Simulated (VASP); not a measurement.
# Ti3Ga (Fm-3m) in VASP: single point with PBEsol

Aim: the single point of Ti3Ga with PBEsol.

Everything below comes from runs of VASP 6.6.1. Logs are shortened: lines on timing, memory, paths and dates and some standing lists are left out, and cuts for length are marked.

**1. The cell of the first run**

The structure is cubic, space group Fm-3m (No. 225). Conventional cell: a = 6.309 Å, b = 6.309 Å, c = 6.309 Å, α = 90.00°, β = 90.00°, γ = 90.00°. Within 3.6 Å of Ga (site symmetry m-3m) lie 14 Ti at 2.73 to 3.15 Å. Within 3.6 Å of Ti (site symmetry m-3m) lie 8 Ti at 2.73 Å and 6 Ga at 3.15 Å. Ti (site symmetry -43m) has 4 Ga at 2.73 Å and 10 Ti at 2.73 to 3.15 Å within 3.6 Å.

**2. Single point, PBEsol**

Contents of INCAR:

```
PREC = Accurate
ENCUT = 500
EDIFF = 1E-6
ISMEAR = -1
SIGMA = 0.05
LREAL = False
LASPH = True
NELM = 120
ALGO = Normal
ISIF = 2
LWAVE = False
LCHARG = False
GGA = PS
NBANDS = 32
GGA_COMPAT = False
```

Contents of KPOINTS:

```
Automatic mesh
0
Gamma
  6 6 6
```

Contents of POSCAR:

```
Ti3Ga
1.0
    0.0000000000      3.1542729580      3.1542729580
    3.1542729580      0.0000000000      3.1542729580
    3.1542729580      3.1542729580      0.0000000000
Ga Ti
1 3
Direct
    0.0000000000      0.0000000000      0.0000000000
    0.5000000000      0.5000000000      0.5000000000
    0.2500000000      0.2500000000      0.2500000000
    0.7500000000      0.7500000000      0.7500000000
```

Potentials or basis: VASP PAW PBE potentials, release 64 (Ga_d, Ti_sv).

Run with:

```bash
cat potpaw_PBE.64/Ga_d/POTCAR potpaw_PBE.64/Ti_sv/POTCAR > POTCAR
mpirun -np 1 vasp_std > vasp.out
```

OUTCAR:

```text
PREC = Accurate
   ENCUT = 500
   EDIFF = 1E-6
   ISMEAR = -1
   LREAL = False
   LASPH = True
   NELM = 120
   ISIF = 2
   GGA = PS

 ion  position               nearest neighbor table
   1  0.000  0.000  0.000-   4 2.73   4 2.73   4 2.73   3 2.73   4 2.73   3 2.73   3 2.73   3 2.73

   2  0.500  0.500  0.500-   3 2.73   3 2.73   3 2.73   3 2.73   4 2.73   4 2.73   4 2.73   4 2.73

   3  0.250  0.250  0.250-   1 2.73   1 2.73   1 2.73   1 2.73   2 2.73   2 2.73   2 2.73   2 2.73

   4  0.750  0.750  0.750-   2 2.73   2 2.73   2 2.73   1 2.73   2 2.73   1 2.73   1 2.73   1 2.73

  LATTYP: Found a face centered cubic cell.
 ALAT       =     6.3085459160

  Lattice vectors:

 A1 = (   0.0000000000,   3.1542729580,   3.1542729580)
 A2 = (   3.1542729580,   0.0000000000,   3.1542729580)
 A3 = (   3.1542729580,   3.1542729580,   0.0000000000)

Analysis of symmetry for initial positions (statically):
=====================================================================
 Subroutine PRICEL returns:
 Original cell was already a primitive cell.

 Routine SETGRP: Setting up the symmetry group for a
 face centered cubic supercell.

 Subroutine GETGRP returns: Found 48 space group operations
 (whereof 48 operations were pure point group operations)
 out of a pool of 48 trial point group operations.

The static configuration has the point symmetry O_h .

Analysis of symmetry for dynamics (positions and initial velocities):
=====================================================================
 Subroutine PRICEL returns:
 Original cell was already a primitive cell.

 Routine SETGRP: Setting up the symmetry group for a
 face centered cubic supercell.

 Subroutine GETGRP returns: Found 48 space group operations
 (whereof 48 operations were pure point group operations)
 out of a pool of 48 trial point group operations.

The dynamic configuration has the point symmetry O_h .

 Subroutine INISYM returns: Found 48 space group operations
 (whereof 48 operations are pure point group operations),
 and found     1 'primitive' translations

----------------------------------------------------------------------------------------

[... 81 lines left out ...]
   ISPIN  =      1    spin polarized calculation?
   LNONCOLLINEAR =      F non collinear calculations
   LSORBIT =      F    spin-orbit coupling
   LASPH  =      T    aspherical Exc in radial PAW
   ENCUT  =  500.0 eV  36.75 Ry    6.06 a.u.   8.13  8.13  8.13*2*pi/ulx,y,z
   NELM   =    120;   NELMIN=  2; NELMDL= -5     # of ELM steps
   EDIFF  = 0.1E-05   stopping-criterion for ELM
   LREAL  =      F    real-space projection
   EDIFFG = 0.1E-04   stopping-criterion for IOM
   NSW    =      0    number of steps for IOM
   IBRION =     -1    ionic relax: 0-MD 1-quasi-New 2-CG
   NFREE  =      0    steps in history (QN), initial steepest desc. (CG)
   ISIF   =      2    stress and relaxation
   ISYM   =      2    0-nonsym 1-usesym 2-fastsym
   POTIM  = 0.5000    time-step for ionic-motion
   TEBEG  =    0.0;   TEEND  =   0.0 temperature during run
   PSTRESS=    0.0 pullay stress
   NELECT =      49.0000    total number of electrons
   NUPDOWN=      -1.0000    fix difference up-down
   EMIN   =  10.00;   EMAX   =-10.00  energy-range for DOS
   EFERMI =   0.00;   METHOD = LEGACY
   ISMEAR =    -1;   SIGMA  =   0.05  broadening in eV -4-tet -1-fermi 0-gaus
   EFERMI_NEDOS =   21; number of points for ismear=-14 and -15
   IALGO  =     38    algorithm
   IMIX   =      4    mixing-type and parameters
     AMIX     =   0.40;   BMIX     =  1.00
     AMIX_MAG =   1.60;   BMIX_MAG =  1.00
  volume/ion in A,a.u.               =      15.69       105.89
  Fermi-wavevector in a.u.,A,eV,Ry     =   1.507408  2.848589 30.916246  2.272280
  Thomas-Fermi vector in A             =   2.617998
   LORBIT       =      0    0 simple, 1 ext, 2 COOP (PROOUT), +10 PAW based schemes
   GGA     = PS    functional components
   LHFCALC =     F    Hartree Fock is set to
   AEXX    =    0.0000 exact exchange contribution
   IVDW    =     0    specifies the selected vdW correction
   LEPSILON=     F    determine dielectric tensor
   LRPA    =     F    only Hartree local field effects (RPA)
 non-spin polarized calculation
  energy-cutoff  :      500.00
  volume of cell :       62.77
 maximum number of plane-waves:      1639
 NGX is ok and might be reduce to    36
   NGX = 17   NGY = 17   NGZ = 17

 number of electron      49.0000000 magnetization

 Free energy of the ion-electron system (eV)
  ---------------------------------------------------
  ext. energy  EPLUGINS =         0.00000000
  ---------------------------------------------------
  free energy    TOTEN  =       -29.23286992 eV

  energy without entropy =      -29.17387491  energy(sigma->0) =      -29.20337242

 E-fermi :   8.5400     XC(G=0): -12.1260

 val. band max:        8.5226756224   @ k =   0.1667   0.0000   0.0000
 cond. band min:       8.5446814814   @ k =   0.5000   0.3333   0.0000
 fundamental gap:      0.0220058590
 Fermi energy:         8.5400046356

 k-point     1 :       0.0000    0.0000    0.0000
  band No.  band energies     occupation
      1     -47.7745      2.00000
      2     -47.6882      2.00000
      3     -47.3582      2.00000
      4     -24.1729      2.00000
      5     -24.1729      2.00000
      6     -24.1729      2.00000
[... 549 lines left out ...]
     31      11.1713      0.00000
     32      11.2417      0.00000

------------------------ aborting loop because EDIFF is reached ----------------------------------------

  FORCE on cell =-STRESS in cart. coord.  units (eV):
  Direction    XX          YY          ZZ          XY          YZ          ZX
  --------------------------------------------------------------------------------------
  -------------------------------------------------------------------------------------
  Total       -0.0362762     -0.0362762     -0.0362762     -0.0000000      0.0000000     -0.0000000
  in kB       -0.9259864     -0.9259864     -0.9259864     -0.0000000      0.0000000     -0.0000000
  external PRESSURE =      -0.9259864 kB  Pullay stress =       0.0000000 kB

 VOLUME and BASIS-vectors are now :
 -----------------------------------------------------------------------------
  energy-cutoff  :      500.00
  volume of cell :       62.77
      direct lattice vectors                 reciprocal lattice vectors
     0.000000000  3.154272958  3.154272958    -0.158515134  0.158515134  0.158515134
     3.154272958  0.000000000  3.154272958     0.158515134 -0.158515134  0.158515134
     3.154272958  3.154272958  0.000000000     0.158515134  0.158515134 -0.158515134

 POSITION                                       TOTAL-FORCE (eV/Angst)
 -----------------------------------------------------------------------------------
      0.00000      0.00000      0.00000         0.000000     -0.000000     -0.000000
      3.15427      3.15427      3.15427         0.000000     -0.000000     -0.000000
      1.57714      1.57714      1.57714        -0.000000     -0.000000     -0.000000
      4.73141      4.73141      4.73141         0.000000      0.000000      0.000000
 -----------------------------------------------------------------------------------
    total drift:                                0.000000      0.000000      0.000000

  FREE ENERGIE OF THE ION-ELECTRON SYSTEM (eV)
  ---------------------------------------------------
  free  energy   TOTEN  =       -29.2328699239 eV

  energy  without entropy=      -29.1738749083  energy(sigma->0) =      -29.20337242
```

Run time: 41 s. Hardware: 1 thread of Intel Xeon 8481C, shared host; peak memory 0.21 GiB.

Results:

```
Free energy            : -29.2329 eV
Pressure               : -0.1 GPa
Band gap on the k mesh : zero (an odd number of electrons rules out a gap without spin polarisation)
```

Levels at points of the mesh, in eV from the Fermi level:
| k point | band 20 | band 21 | band 22 | band 23 | band 24 | band 25 | band 26 | band 27 | band 28 | band 29 |
| --- | --- | --- | --- | --- | --- | --- | --- | --- | --- | --- |
| (0.00, 0.00, 0.00) | -1.98 | -1.98 | -1.68 | -1.68 | 0.06 | 0.06 | 0.06 | 2.61 | 2.61 | 2.61 |
| (0.50, 0.00, 0.00) | -2.17 | -2.17 | -0.47 | -0.41 | -0.41 | 0.08 | 0.08 | 1.04 | 1.17 | 1.17 |
| (0.50, 0.50, 0.00) | -1.90 | -1.86 | -0.80 | -0.80 | -0.24 | -0.13 | -0.13 | 1.25 | 1.25 | 1.29 |

Caveat: the PAW data sets were made with another functional, which shifts forces and pressure a little.

The gap in the log of VASP goes by the Fermi energy; the results here count the filled bands.